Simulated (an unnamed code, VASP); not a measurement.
## Sc3VN in two plane-wave programs

Aim: how closely do two programs agree when they are given the same cell, functional and k mesh? The cell is taken from a series of runs on this material, whose earlier steps may have relaxed, scaled, displaced or heated it; both programs get it as it stands.

Calculated with the unnamed code; plane waves, with VASP 6.6.1 beside it; PBEsol.

## Step 1: The structure

The structure is cubic, space group Pm-3m (No. 221). Conventional cell: a = 4.337 Å, b = 4.337 Å, c = 4.337 Å, α = 90.00°, β = 90.00°, γ = 90.00°. Nearest to V lie 12 Sc at 3.07 Å. Nearest to Sc lie 2 N at 2.17 Å. Nearest to N lie 6 Sc at 2.17 Å. Farther neighbours and most contacts between anions are not listed.

## Step 2: VASP: relaxation of cell and atoms, PBEsol

The relaxed volume is the usual yardstick between codes: in a stiff, nearly cubic crystal its relative difference is about their pressure difference at one cell divided by the bulk modulus.

Lines of VASP's logs that name or quote its potential files are left out.

Input file INCAR:

```
  PREC = Accurate
  ENCUT = 600
  EDIFF = 1E-6
  ISMEAR = -1
  SIGMA = 0.05
  LREAL = False
  LASPH = True
  NELM = 150
  ALGO = Normal
  ISIF = 3
  LWAVE = False
  LCHARG = False
  ISPIN = 2
  MAGMOM = 2 0 0 0 0
  LORBIT = 11
  LMAXMIX = 4
  GGA = PS
  IBRION = 2
  NSW = 90
  EDIFFG = -0.015
```

Input file POSCAR:

```
Sc3VN
1.0
    4.3370000000      0.0000000000      0.0000000000
    0.0000000000      4.3370000000      0.0000000000
    0.0000000000      0.0000000000      4.3370000000
V Sc N
1 3 1
Direct
    0.0000000000      0.0000000000      0.0000000000
    0.5000000000      0.5000000000      0.0000000000
    0.5000000000      0.0000000000      0.5000000000
    0.0000000000      0.5000000000      0.5000000000
    0.5000000000      0.5000000000      0.5000000000
```

Input file KPOINTS:

```
Automatic mesh
0
Gamma
  6 6 6
```

Potentials, in the order of the species: V_sv, Sc_sv and N (PBE family, release 64).

On the command line:

```console
> mpirun -np 1 vasp_std > vasp.out
```

Numbers of over 12 decimals in the logs are rounded to 6 here.

Log:

```text
[banner, memory and clock lines left out]
POSCAR found type information on POSCAR V ScN
 POSCAR found :  3 types and       5 ions
|                                                                             |
|                                                                             |
|     You enforced a specific xc type in the INCAR file but a different       |
|     [... a line on the potential file left out ...]
|     I HOPE YOU KNOW WHAT YOU ARE DOING!                                     |
|                                                                             |

 LDA part: xc-table for (Slater+PW92), standard interpolation
 POSCAR, INCAR and KPOINTS ok, starting setup
 FFT: planning ... GRIDC
 FFT: planning ... GRID_SOFT
 FFT: planning ... GRID
 WAVECAR not read
 entering main loop
N       E                     dE             d eps       ncg     rms          rms(c)
DAV:   1     0.991808318344E+03    0.99181E+03   -0.25324E+04  2480   0.203E+03
DAV:   2     0.479167975160E+02   -0.94389E+03   -0.93488E+03  3472   0.780E+02
DAV:   3    -0.441280290807E+02   -0.92045E+02   -0.90142E+02  4231   0.295E+02
DAV:   4    -0.492502178977E+02   -0.51222E+01   -0.49749E+01  4000   0.613E+01
DAV:   5    -0.494086271056E+02   -0.15841E+00   -0.15597E+00  4041   0.122E+01    0.258E+01
DAV:   6    -0.528980296185E+02   -0.34894E+01   -0.15210E+02  3220   0.558E+01    0.392E+01
DAV:   7    -0.432384502071E+02    0.96596E+01   -0.13045E+02  3696   0.600E+01    0.155E+01
DAV:   8    -0.411939720148E+02    0.20445E+01   -0.11955E+01  3739   0.170E+01    0.783E+00
DAV:   9    -0.406759589079E+02    0.51801E+00   -0.39906E+00  3566   0.108E+01    0.351E+00
DAV:  10    -0.409199508164E+02   -0.24399E+00   -0.18678E+00  4000   0.457E+00    0.232E+00
DAV:  11    -0.409030587518E+02    0.16892E-01   -0.37914E-01  3505   0.230E+00    0.754E-01
DAV:  12    -0.409072463245E+02   -0.41876E-02   -0.24138E-02  4297   0.686E-01    0.312E-01
DAV:  13    -0.409080639470E+02   -0.81762E-03   -0.93091E-03  3628   0.360E-01    0.163E-01
DAV:  14    -0.409081562476E+02   -0.92301E-04   -0.65784E-04  3804   0.168E-01    0.133E-01
DAV:  15    -0.409080609945E+02    0.95253E-04   -0.84605E-04  3537   0.126E-01    0.500E-02
DAV:  16    -0.409080848697E+02   -0.23875E-04   -0.10592E-04  3540   0.461E-02    0.182E-02
DAV:  17    -0.409080873885E+02   -0.25188E-05   -0.10527E-05  2829   0.185E-02    0.970E-03
DAV:  18    -0.409080878047E+02   -0.41621E-06   -0.23925E-06  2448   0.128E-02
   1 F= -.40908088E+02 E0= -.40886232E+02  d E =-.409081E+02  mag=     2.7043
       N       E                     dE             d eps       ncg     rms          rms(c)
DAV:   1    -0.448544403169E+02   -0.39464E+01   -0.81369E+01  3213   0.966E+01    0.197E+01
DAV:   2    -0.561431412404E+02   -0.11289E+02   -0.22941E+02  3757   0.644E+01    0.288E+01
DAV:   3    -0.420156653044E+02    0.14127E+02   -0.24017E+01  3603   0.506E+01    0.117E+01
DAV:   4    -0.419806268501E+02    0.35038E-01   -0.28614E+01  3850   0.169E+01    0.130E+01
DAV:   5    -0.409231480190E+02    0.10575E+01   -0.11955E+01  3557   0.137E+01    0.279E+00
DAV:   6    -0.409882889257E+02   -0.65141E-01   -0.34960E-01  3932   0.327E+00    0.298E+00
DAV:   7    -0.410057795708E+02   -0.17491E-01   -0.10333E-01  3445   0.179E+00    0.280E+00
DAV:   8    -0.409410720687E+02    0.64708E-01   -0.65292E-01  3641   0.278E+00    0.111E+00
DAV:   9    -0.409386245924E+02    0.24475E-02   -0.22419E-02  3577   0.822E-01    0.421E-01
DAV:  10    -0.409391199070E+02   -0.49531E-03   -0.81296E-03  3786   0.358E-01    0.166E-01
DAV:  11    -0.409390249927E+02    0.94914E-04   -0.30096E-03  3533   0.173E-01    0.760E-02
DAV:  12    -0.409390120414E+02    0.12951E-04   -0.33174E-04  3387   0.998E-02    0.224E-02
DAV:  13    -0.409390128178E+02   -0.77634E-06   -0.31659E-05  3141   0.387E-02    0.851E-03
DAV:  14    -0.409390136726E+02   -0.85482E-06   -0.36910E-06  2500   0.110E-02
   2 F= -.40939014E+02 E0= -.40916076E+02  d E =-.309259E-01  mag=     3.0335
       N       E                     dE             d eps       ncg     rms          rms(c)
DAV:   1    -0.415003822380E+02   -0.56137E+00   -0.11918E+01  3089   0.365E+01    0.739E+00
DAV:   2    -0.425565427476E+02   -0.10562E+01   -0.16674E+01  3355   0.177E+01    0.145E+01
DAV:   3    -0.410054644366E+02    0.15511E+01   -0.14383E+01  3521   0.152E+01    0.272E+00
DAV:   4    -0.409496642800E+02    0.55800E-01   -0.68444E-01  3341   0.455E+00    0.818E-01
DAV:   5    -0.409579840808E+02   -0.83198E-02   -0.73735E-02  3755   0.134E+00    0.761E-01
DAV:   6    -0.409592686179E+02   -0.12845E-02   -0.39810E-02  3752   0.721E-01    0.300E-01
DAV:   7    -0.409594525435E+02   -0.18393E-03   -0.37932E-03  3508   0.314E-01    0.125E-01
DAV:   8    -0.409595651494E+02   -0.11261E-03   -0.88283E-04  3551   0.124E-01    0.967E-02
DAV:   9    -0.409595951141E+02   -0.29965E-04   -0.23160E-04  3628   0.768E-02    0.237E-02
DAV:  10    -0.409595981658E+02   -0.30517E-05   -0.68007E-05  3637   0.398E-02    0.972E-03
DAV:  11    -0.409595984772E+02   -0.31140E-06   -0.59991E-06  2508   0.154E-02
   3 F= -.40959598E+02 E0= -.40936944E+02  d E =-.515107E-01  mag=     2.9170
[... lines that VASP prints between these steps are left out, but for these:]
 reached required accuracy - stopping structural energy minimisation
```

OUTCAR, selected parts (step 2):

```text
 ion  position               nearest neighbor table
   1  0.000  0.000  0.000-   2 3.07   3 3.07   4 3.07   3 3.07   4 3.07   2 3.07   4 3.07   4 3.07
                             2 3.07   3 3.07   3 3.07   2 3.07
   2  0.500  0.500  0.000-   5 2.17   5 2.17   4 3.07   1 3.07   3 3.07   4 3.07   3 3.07   1 3.07
                             3 3.07   3 3.07   1 3.07   4 3.07   4 3.07   1 3.07
   3  0.500  0.000  0.500-   5 2.17   5 2.17   4 3.07   1 3.07   1 3.07   2 3.07   2 3.07   4 3.07
                             2 3.07   2 3.07   1 3.07   4 3.07   1 3.07   4 3.07
   4  0.000  0.500  0.500-   5 2.17   5 2.17   3 3.07   1 3.07   1 3.07   2 3.07   1 3.07   3 3.07
                             1 3.07   2 3.07   3 3.07   2 3.07   2 3.07   3 3.07
   5  0.500  0.500  0.500-   2 2.17   3 2.17   4 2.17   2 2.17   3 2.17   4 2.17

The overall configuration has the point symmetry O_h .

----------------------------------------------------------------------------------------

  volume of cell :      81.5771

  direct lattice vectors                    reciprocal lattice vectors
     4.337000000  0.000000000  0.000000000     0.230574130  0.000000000  0.000000000
     0.000000000  4.337000000  0.000000000     0.000000000  0.230574130  0.000000000
     0.000000000  0.000000000  4.337000000     0.000000000  0.000000000  0.230574130

[...]
band No.  band energies     occupation
      1     -57.1046      1.00000
      2     -43.4218      1.00000
      3     -43.4042      1.00000
      4     -43.3870      1.00000
      5     -31.0742      1.00000
      6     -31.0739      1.00000
      7     -31.0727      1.00000
      8     -22.5763      1.00000
      9     -22.3533      1.00000
     10     -22.2788      1.00000
     11     -22.2670      1.00000
     12     -22.1763      1.00000
     13     -22.0921      1.00000
     14     -22.0514      1.00000
     15     -22.0213      1.00000
     16     -21.9794      1.00000
     17      -8.2008      1.00000
     18       0.4965      1.00000
     19       0.8531      1.00000
     20       1.5686      1.00000
     21       3.3554      1.00000
     22       4.3027      1.00000
     23       4.8818      0.99990
     24       5.3827      0.31860
     25       5.7695      0.00020
     26       5.8133      0.00009
     27       5.8555      0.00004
     28       6.1826      0.00000
     29       6.8485      0.00000
     30       6.9237      0.00000
     31       7.2773      0.00000

 k-point    16 :       0.5000    0.5000    0.1667
  band No.  band energies     occupation
      1     -57.1046      1.00000
      2     -43.4044      1.00000
      3     -43.4041      1.00000
      4     -43.4041      1.00000
      5     -31.0744      1.00000
      6     -31.0744      1.00000
      7     -31.0727      1.00000
      8     -22.6094      1.00000
      9     -22.3774      1.00000
     10     -22.2792      1.00000
     11     -22.2792      1.00000
     12     -22.1177      1.00000
     13     -22.0912      1.00000
     14     -22.0912      1.00000
     15     -21.9977      1.00000
     16     -21.9619      1.00000
     17      -8.0632      1.00000
     18       0.4596      1.00000
     19       0.4596      1.00000
     20       1.5006      1.00000
     21       3.5456      1.00000
     22       4.7256      1.00000
     23       4.7256      1.00000
     24       5.4119      0.20687
     25       5.6193      0.00410
     26       5.8365      0.00005
     27       5.8365      0.00005
     28       6.3429      0.00000
     29       6.8771      0.00000
     30       6.8771      0.00000
     31       6.9619      0.00000

 k-point    17 :       0.3333    0.3333    0.3333
  band No.  band energies     occupation
      1     -57.1046      1.00000
      2     -43.4243      1.00000
      3     -43.3941      1.00000
      4     -43.3941      1.00000
      5     -31.0742      1.00000
      6     -31.0742      1.00000
      7     -31.0735      1.00000
      8     -22.6496      1.00000
      9     -22.3289      1.00000
     10     -22.3243      1.00000
     11     -22.3243      1.00000
     12     -22.0864      1.00000
     13     -22.0864      1.00000
     14     -22.0335      1.00000
     15     -21.9822      1.00000
     16     -21.9822      1.00000
     17      -8.0834      1.00000
     18       0.7611      1.00000
     19       0.7775      1.00000
     20       0.7775      1.00000
     21       3.2650      1.00000
     22       4.7738      0.99999
     23       5.0344      0.99799
     24       5.0344      0.99799
     25       5.6858      0.00109
     26       5.6858      0.00109
     27       6.0041      0.00000
     28       6.6159      0.00000
     29       6.6160      0.00000
     30       7.1037      0.00000
     31       7.1037      0.00000

 k-point    18 :       0.5000    0.3333    0.3333
  band No.  band energies     occupation
      1     -57.1046      1.00000
      2     -43.4141      1.00000
      3     -43.4040      1.00000
      4     -43.3940      1.00000
      5     -31.0746      1.00000
      6     -31.0744      1.00000
      7     -31.0739      1.00000
      8     -22.6863      1.00000
      9     -22.3552      1.00000
     10     -22.3431      1.00000
     11     -22.3248      1.00000
     12     -22.0765      1.00000
     13     -22.0278      1.00000
     14     -22.0172      1.00000
     15     -21.9902      1.00000
     16     -21.9832      1.00000
     17      -7.9457      1.00000
     18       0.3804      1.00000
     19       0.7096      1.00000
     20       0.7234      1.00000
     21       3.4276      1.00000
     22       4.7275      1.00000
     23       5.0149      0.99864
     24       5.4846      0.05749
     25       5.5213      0.02843
     26       5.8407      0.00005
     27       5.8802      0.00002
     28       6.5446      0.00000
     29       6.7805      0.00000
     30       6.8949      0.00000
     31       7.0976      0.00000

------------------------ aborting loop because EDIFF is reached ----------------------------------------

  FORCE on cell =-STRESS in cart. coord.  units (eV):
  Direction    XX          YY          ZZ          XY          YZ          ZX
  --------------------------------------------------------------------------------------
  augment   158.88792   158.88792   158.88792     0.00000    -0.00000    -0.00000
  -------------------------------------------------------------------------------------
  Total       -0.0020516     -0.0020516     -0.0020516      0.0000000      0.0000000      0.0000000
  in kB       -0.0386159     -0.0386159     -0.0386159      0.0000000      0.0000000      0.0000000
  external PRESSURE =      -0.0386159 kB  Pullay stress =       0.0000000 kB

 VOLUME and BASIS-vectors are now :
 -----------------------------------------------------------------------------
  energy-cutoff  :      600.00
  volume of cell :       85.12
      direct lattice vectors                 reciprocal lattice vectors
     4.398942366  0.000000000 -0.000000000     0.227327370 -0.000000000 -0.000000000
     0.000000000  4.398942366 -0.000000000    -0.000000000  0.227327370 -0.000000000
     0.000000000  0.000000000  4.398942366     0.000000000  0.000000000  0.227327370

 POSITION                                       TOTAL-FORCE (eV/Angst)
 -----------------------------------------------------------------------------------
      0.00000      0.00000      0.00000        -0.000000     -0.000000      0.000000
      2.19947      2.19947     -0.00000        -0.000000     -0.000000      0.000000
      2.19947      0.00000      2.19947        -0.000000      0.000000      0.000000
      0.00000      2.19947      2.19947         0.000000      0.000000      0.000000
      2.19947      2.19947      2.19947        -0.000000     -0.000000      0.000000
 -----------------------------------------------------------------------------------
    total drift:                                0.000000      0.000000      0.000000

  FREE ENERGIE OF THE ION-ELECTRON SYSTEM (eV)
  ---------------------------------------------------
  free  energy   TOTEN  =       -40.9595984772 eV

  energy  without entropy=      -40.9142888732  energy(sigma->0) =      -40.93694368

 reached required accuracy - stopping structural energy minimisation

 total charge
# of ion       s       p       d       tot
------------------------------------------
    1        2.297   6.118   2.946  11.361
    2        2.247   6.184   1.132   9.563
    3        2.247   6.184   1.132   9.563
    4        2.247   6.184   1.132   9.563
    5        1.245   2.462   0.000   3.706
--------------------------------------------------
tot         10.283  27.131   6.341  43.755

 magnetization (x)
# of ion       s       p       d       tot
------------------------------------------
    1        0.035   0.032   2.111   2.179
    2       -0.002   0.020   0.011   0.028
    3       -0.002   0.020   0.011   0.028
    4       -0.002   0.020   0.011   0.028
    5        0.002   0.022   0.000   0.024
--------------------------------------------------
tot          0.030   0.115   2.144   2.288

[... 2 further parts left out ...]
```

CONTCAR:

```
Sc3VN
   1.00000000000000
     4.3989423658365316    0.0000000000000000   -0.0000000000000000
     0.0000000000000000    4.3989423658365316   -0.0000000000000000
     0.0000000000000000    0.0000000000000000    4.3989423658365316
  V               Sc              N
     1     3     1
Direct
     0.0000000000000000    0.0000000000000000    0.0000000000000000
     0.5000000000000000    0.5000000000000000    0.0000000000000000
     0.5000000000000000    0.0000000000000000    0.5000000000000000
     0.0000000000000000    0.5000000000000000    0.5000000000000000
     0.5000000000000000    0.5000000000000000    0.5000000000000000
```

The cell holds one magnetic atom, so no antiferromagnetic order fits into it.

(Part 1 of 2 ends here.)

[Lines on the potential files, build, host, timing and source positions are cut from VASP's logs without a mark.]

[Logs are printed without paths, hosts, clocks, repeated set-up lines and the standing remarks that a program may print on its own settings, such as how far it seeks lower states.]

[Hosts, paths, dates, database ids (printed as entryN), source tags and the programs' standing remarks are cut or masked in the printed files.]

[VASP runs that did not converge can be left out without a line of their own.]
